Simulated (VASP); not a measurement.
# LaBi (zincblende type) (F-43m) in VASP: notebook

Runs on LaBi (zincblende type). Level: PBEsol. Tasks: single point.

Everything below comes from runs of VASP 6.6.1. Logs are shortened: lines on timing, memory, paths and dates and some standing lists are left out, and cuts for length are marked.

## Step 1: The cell of the first run

Symmetry: F-43m, No. 216, cubic system. The conventional cell has a = 6.387 Å, b = 6.387 Å, c = 6.387 Å, α = 90.00°, β = 90.00°, γ = 90.00°. Within 3.6 Å of La (site symmetry -43m) lie 4 Bi at 2.77 Å. Bi (site symmetry -43m) has 4 La at 2.77 Å within 3.6 Å.

## Step 2: Single point, PBEsol

Contents of INCAR:

```
PREC = Accurate
ENCUT = 520
EDIFF = 1E-6
ISMEAR = -1
SIGMA = 0.08
LREAL = F
LASPH = T
NELM = 60
ALGO = Normal
ISIF = 2
LWAVE = F
LCHARG = F
GGA = PS
NBANDS = 20
```

Contents of KPOINTS:

```
Automatic mesh
0
Gamma
  12 12 12
```

Contents of POSCAR:

```
LaBi
1.0
    0.0000000000      3.1934840026      3.1934840026
    3.1934840026      0.0000000000      3.1934840026
    3.1934840026      3.1934840026      0.0000000000
La Bi
1 1
Direct
    0.0000000000      0.0000000000      0.0000000000
    0.2500000000      0.2500000000      0.2500000000
```

Potentials or basis: VASP PAW PBE potentials, release 64 (La, Bi_d).

The run is started by

```
$ cat potpaw_PBE.64/La/POTCAR potpaw_PBE.64/Bi_d/POTCAR > POTCAR
$ mpirun -np 1 vasp_std > vasp.out
```

OUTCAR:

```text
PREC = Accurate
   ENCUT = 520
   EDIFF = 1E-6
   ISMEAR = -1
   LREAL = F
   LASPH = T
   NELM = 60
   ISIF = 2
   GGA = PS

 ion  position               nearest neighbor table
   1  0.000  0.000  0.000-   2 2.77   2 2.77   2 2.77   2 2.77
   2  0.250  0.250  0.250-   1 2.77   1 2.77   1 2.77   1 2.77

  LATTYP: Found a face centered cubic cell.
 ALAT       =     6.3869680052

  Lattice vectors:

 A1 = (   0.0000000000,   3.1934840026,   3.1934840026)
 A2 = (   3.1934840026,   0.0000000000,   3.1934840026)
 A3 = (   3.1934840026,   3.1934840026,   0.0000000000)

Analysis of symmetry for initial positions (statically):
=====================================================================
 Subroutine PRICEL returns:
 Original cell was already a primitive cell.

 Routine SETGRP: Setting up the symmetry group for a
 face centered cubic supercell.

 Subroutine GETGRP returns: Found 24 space group operations
 (whereof 24 operations were pure point group operations)
 out of a pool of 48 trial point group operations.

The static configuration has the point symmetry T_d .

Analysis of symmetry for dynamics (positions and initial velocities):
=====================================================================
 Subroutine PRICEL returns:
 Original cell was already a primitive cell.

 Routine SETGRP: Setting up the symmetry group for a
 face centered cubic supercell.

 Subroutine GETGRP returns: Found 24 space group operations
 (whereof 24 operations were pure point group operations)
 out of a pool of 48 trial point group operations.

The dynamic configuration has the point symmetry T_d .

 Subroutine INISYM returns: Found 24 space group operations
 (whereof 24 operations are pure point group operations),
 and found     1 'primitive' translations

----------------------------------------------------------------------------------------

                                     Primitive cell

  volume of cell :      65.1365

  direct lattice vectors                    reciprocal lattice vectors
     0.000000000  3.193484003  3.193484003    -0.156568813  0.156568813  0.156568813
     3.193484003  0.000000000  3.193484003     0.156568813 -0.156568813  0.156568813
     3.193484003  3.193484003  0.000000000     0.156568813  0.156568813 -0.156568813

  length of vectors
     4.516268388  4.516268388  4.516268388     0.271185139  0.271185139  0.271185139

  position of ions in fractional coordinates (direct lattice)
     0.000000000  0.000000000  0.000000000
     0.250000000  0.250000000  0.250000000

  ion indices of the primitive-cell ions
   primitive index   ion index
                 1           1
                 2           2

----------------------------------------------------------------------------------------

 KPOINTS: Automatic mesh

Automatic generation of k-mesh.
 Grid dimensions read from file:
 generate k-points for:   12   12   12

 Generating k-lattice:

  Cartesian coordinates                     Fractional coordinates (reciprocal lattice)
    -0.013047401  0.013047401  0.013047401     0.083333333  0.000000000  0.000000000
     0.013047401 -0.013047401  0.013047401     0.000000000  0.083333333  0.000000000
     0.013047401  0.013047401 -0.013047401     0.000000000  0.000000000  0.083333333

  Length of vectors
     0.022598762  0.022598762  0.022598762

  Shift w.r.t. Gamma in fractional coordinates (k-lattice)
     0.000000000  0.000000000  0.000000000

 Subroutine IBZKPT returns following result:
 ===========================================

 Found     72 irreducible k-points:

 Following reciprocal coordinates:
            Coordinates               Weight
  0.000000  0.000000  0.000000      1.000000
  0.083333  0.000000  0.000000      8.000000
  0.166667  0.000000  0.000000      8.000000
  0.250000  0.000000  0.000000      8.000000
  0.333333  0.000000  0.000000      8.000000
  0.416667  0.000000  0.000000      8.000000
[... 16 lines left out ...]
  0.500000  0.166667  0.000000     24.000000
 -0.416667  0.166667  0.000000     24.000000
 [... further k-points ...]
   k-points           NKPTS =     72   k-points in BZ     NKDIM =     72   number of bands    NBANDS=     20
   number of dos      NEDOS =    301   number of ions     NIONS =      2
   total plane-waves  NPLWV =  46656
   dimension x,y,z NGX =    36 NGY =   36 NGZ =   36
   dimension x,y,z NGXF=    72 NGYF=   72 NGZF=   72
   ions per type =               1   1
   NGX,Y,Z   is equivalent  to a cutoff of  13.25, 13.25, 13.25 a.u.
   NGXF,Y,Z  is equivalent  to a cutoff of  26.50, 26.50, 26.50 a.u.
 SYSTEM =  unknown system
   PREC   = accura    normal or accurate (medium, high low for compatibility)
   ISTART =      0    job   : 0-new  1-cont  2-samecut
   ICHARG =      2    charge: 1-file 2-atom 10-const
   ISPIN  =      1    spin polarized calculation?
   LNONCOLLINEAR =      F non collinear calculations
   LSORBIT =      F    spin-orbit coupling
   LASPH  =      T    aspherical Exc in radial PAW
   ENCUT  =  520.0 eV  38.22 Ry    6.18 a.u.   8.40  8.40  8.40*2*pi/ulx,y,z
   NELM   =     60;   NELMIN=  2; NELMDL= -5     # of ELM steps
   EDIFF  = 0.1E-05   stopping-criterion for ELM
   LREAL  =      F    real-space projection
[... 7 lines left out ...]
   TEBEG  =    0.0;   TEEND  =   0.0 temperature during run
   PSTRESS=    0.0 pullay stress
   NELECT =      26.0000    total number of electrons
   NUPDOWN=      -1.0000    fix difference up-down
   EMIN   =  10.00;   EMAX   =-10.00  energy-range for DOS
   EFERMI =   0.00;   METHOD = LEGACY
   ISMEAR =    -1;   SIGMA  =   0.08  broadening in eV -4-tet -1-fermi 0-gaus
   EFERMI_NEDOS =   21; number of points for ismear=-14 and -15
   IALGO  =     38    algorithm
   IMIX   =      4    mixing-type and parameters
     AMIX     =   0.40;   BMIX     =  1.00
     AMIX_MAG =   1.60;   BMIX_MAG =  1.00
  volume/ion in A,a.u.               =      32.57       219.78
  Fermi-wavevector in a.u.,A,eV,Ry     =   1.205382  2.277841 19.768512  1.452945
  Thomas-Fermi vector in A             =   2.341080
   LORBIT       =      0    0 simple, 1 ext, 2 COOP (PROOUT), +10 PAW based schemes
   GGA     = PS    functional components
   LHFCALC =     F    Hartree Fock is set to
   AEXX    =    0.0000 exact exchange contribution
   IVDW    =     0    specifies the selected vdW correction
   LEPSILON=     F    determine dielectric tensor
   LRPA    =     F    only Hartree local field effects (RPA)
 non-spin polarized calculation
  energy-cutoff  :      520.00
  volume of cell :       65.14
 maximum number of plane-waves:      1807
 NGX is ok and might be reduce to    36
   NGX = 17   NGY = 17   NGZ = 17

 number of electron      26.0000004 magnetization

 Free energy of the ion-electron system (eV)
  ---------------------------------------------------
  ext. energy  EPLUGINS =         0.00000000
  ---------------------------------------------------
  free energy    TOTEN  =        -8.45331686 eV

  energy without entropy =       -8.44948100  energy(sigma->0) =       -8.45139893

 E-fermi :   7.7542     XC(G=0):  -9.8316

 val. band max:        7.5314858945   @ k =  -0.2500   0.5000   0.2500
 cond. band min:       8.0169555380   @ k =  -0.2500   0.5000   0.2500
 fundamental gap:      0.4854696435
 Fermi energy:         7.7541840187

 k-point     1 :       0.0000    0.0000    0.0000
  band No.  band energies     occupation
      1     -24.6636      2.00000
      2     -14.6371      2.00000
      3     -14.6371      2.00000
      4     -14.6371      2.00000
      5     -14.4200      2.00000
      6     -14.4200      2.00000
[... 12 lines left out ...]
     19      10.1851      0.00000
     20      10.5110      0.00000

 k-point     2 :       0.0833    0.0000    0.0000
  band No.  band energies     occupation
      1     -24.6617      2.00000
      2     -14.6346      2.00000
      3     -14.6346      2.00000
      4     -14.6261      2.00000
      5     -14.4201      2.00000
      6     -14.4201      2.00000
[... 12 lines left out ...]
     19      10.2938      0.00000
     20      10.5128      0.00000

 k-point     3 :       0.1667    0.0000    0.0000
  band No.  band energies     occupation
      1     -24.6564      2.00000
      2     -14.6280      2.00000
      3     -14.6280      2.00000
      4     -14.5952      2.00000
      5     -14.4203      2.00000
      6     -14.4203      2.00000
[... 12 lines left out ...]
     19      10.4000      0.00000
     20      10.5153      0.00000

 k-point     4 :       0.2500    0.0000    0.0000
  band No.  band energies     occupation
      1     -24.6491      2.00000
      2     -14.6192      2.00000
      3     -14.6192      2.00000
      4     -14.5509      2.00000
      5     -14.4203      2.00000
      6     -14.4203      2.00000
[... 12 lines left out ...]
     19      10.4228      0.00000
     20      10.5194      0.00000

 k-point     5 :       0.3333    0.0000    0.0000
  band No.  band energies     occupation
      1     -24.6419      2.00000
      2     -14.6105      2.00000
      3     -14.6105      2.00000
      4     -14.5038      2.00000
      5     -14.4200      2.00000
      6     -14.4200      2.00000
[... 12 lines left out ...]
     19      10.4252      0.00000
     20      10.5230      0.00000
[... 353 lines left out ...]
      6     -14.4161      2.00000
[... 12 lines left out ...]
     19      10.4743      0.00000
     20      10.5335      0.00000

 k-point    22 :       0.4167    0.1667    0.0000
  band No.  band energies     occupation
      1     -24.6360      2.00000
      2     -14.5971      2.00000
      3     -14.5944      2.00000
      4     -14.4799      2.00000
      5     -14.4248      2.00000
      6     -14.4164      2.00000
[... 12 lines left out ...]
     19      10.4698      0.00000
     20      10.5275      0.00000

 k-point    23 :       0.5000    0.1667    0.0000
  band No.  band energies     occupation
      1     -24.6322      2.00000
      2     -14.5919      2.00000
      3     -14.5917      2.00000
      4     -14.4525      2.00000
      5     -14.4235      2.00000
      6     -14.4176      2.00000
[... 12 lines left out ...]
     19      10.4583      0.00000
     20      10.5226      0.00000

 k-point    24 :      -0.4167    0.1667    0.0000
  band No.  band energies     occupation
      1     -24.6318      2.00000
      2     -14.5941      2.00000
      3     -14.5895      2.00000
      4     -14.4475      2.00000
      5     -14.4219      2.00000
      6     -14.4194      2.00000
[... 12 lines left out ...]
     19      10.4364      0.00000
     20      10.5198      0.00000

 [... further k-points ...]

------------------------ aborting loop because EDIFF is reached ----------------------------------------

  FORCE on cell =-STRESS in cart. coord.  units (eV):
  Direction    XX          YY          ZZ          XY          YZ          ZX
  --------------------------------------------------------------------------------------
  -------------------------------------------------------------------------------------
  Total       11.7814152     11.7814152     11.7814152      0.0000000      0.0000000     -0.0000000
  in kB      289.7902782    289.7902782    289.7902782      0.0000000      0.0000000     -0.0000000
  external PRESSURE =     289.7902782 kB  Pullay stress =       0.0000000 kB

 VOLUME and BASIS-vectors are now :
 -----------------------------------------------------------------------------
  energy-cutoff  :      520.00
  volume of cell :       65.14
      direct lattice vectors                 reciprocal lattice vectors
     0.000000000  3.193484003  3.193484003    -0.156568813  0.156568813  0.156568813
     3.193484003  0.000000000  3.193484003     0.156568813 -0.156568813  0.156568813
     3.193484003  3.193484003  0.000000000     0.156568813  0.156568813 -0.156568813

 POSITION                                       TOTAL-FORCE (eV/Angst)
 -----------------------------------------------------------------------------------
      0.00000      0.00000      0.00000        -0.000000     -0.000000     -0.000000
      1.59674      1.59674      1.59674         0.000000      0.000000      0.000000
 -----------------------------------------------------------------------------------
    total drift:                               -0.000000     -0.000000     -0.000000

  FREE ENERGIE OF THE ION-ELECTRON SYSTEM (eV)
  ---------------------------------------------------
  free  energy   TOTEN  =        -8.4533168553 eV

  energy  without entropy=       -8.4494810009  energy(sigma->0) =       -8.45139893
```

Wall time 55 s (1 thread of Intel Xeon 6975P-C (Granite Rapids), shared host); peak memory 0.28 GiB.

Results:

```yaml
Free_energy: -8.4533 eV
Pressure: 29.0 GPa
Band_gap_on_the_k_mesh: 0.49 eV
```

Caveat: the cell stands under pressure; the PAW data sets were made with another functional, which shifts forces and pressure a little; spin-orbit coupling is left out, which moves the levels of the heavy elements.

## Step 3: Single point, PBEsol

Contents of INCAR:

```
SYSTEM = LaBi
PREC = Accurate
ENCUT = 520
EDIFF = 1E-6
ISMEAR = -1
SIGMA = 0.08
LREAL = .False.
LASPH = .True.
NELM = 60
ALGO = Normal
ISIF = 2
LWAVE = .False.
LCHARG = .False.
GGA = PS
NBANDS = 20
```

Contents of KPOINTS:

```
regular mesh
0
Gamma
  12 12 12
  0 0 0
```

Contents of POSCAR:

```
LaBi
1.0
    0.0000000000      3.1938137589      3.1938137589
    3.1938137589      0.0000000000      3.1938137589
    3.1938137589      3.1938137589      0.0000000000
La Bi
1 1
Direct
    0.0000000000      0.0000000000      0.0000000000
    0.2500000000      0.2500000000      0.2500000000
```

Potentials or basis: VASP PAW PBE potentials, release 64 (La, Bi_d).

The run is started by

```
$ cat potpaw_PBE.64/La/POTCAR potpaw_PBE.64/Bi_d/POTCAR > POTCAR
$ mpirun -np 1 vasp_std > vasp.out
```

It took 48 s on 1 thread of Intel Xeon 6975P-C (Granite Rapids), shared host; peak memory 0.28 GiB.

It converged, with:

```yaml
Free_energy: -8.4570 eV
Pressure: 28.9 GPa
Band_gap_on_the_k_mesh: 0.49 eV
```

Levels at points of the mesh, in eV from the valence-band top:
```
           k point  band 11  band 12  band 13  band 14  band 15  band 16
(0.00, 0.00, 0.00)    -2.10    -2.10    -2.10     1.01     2.43     2.43
(0.50, 0.00, 0.00)    -1.93    -1.54    -1.54     1.99     2.38     2.38
(0.50, 0.50, 0.00)    -3.27    -0.01    -0.01     0.58     2.63     2.74
```

Caveat: the cell stands under pressure; the PAW data sets were made with another functional, which shifts forces and pressure a little; spin-orbit coupling is left out, which moves the levels of the heavy elements. A k mesh can miss the band edges.
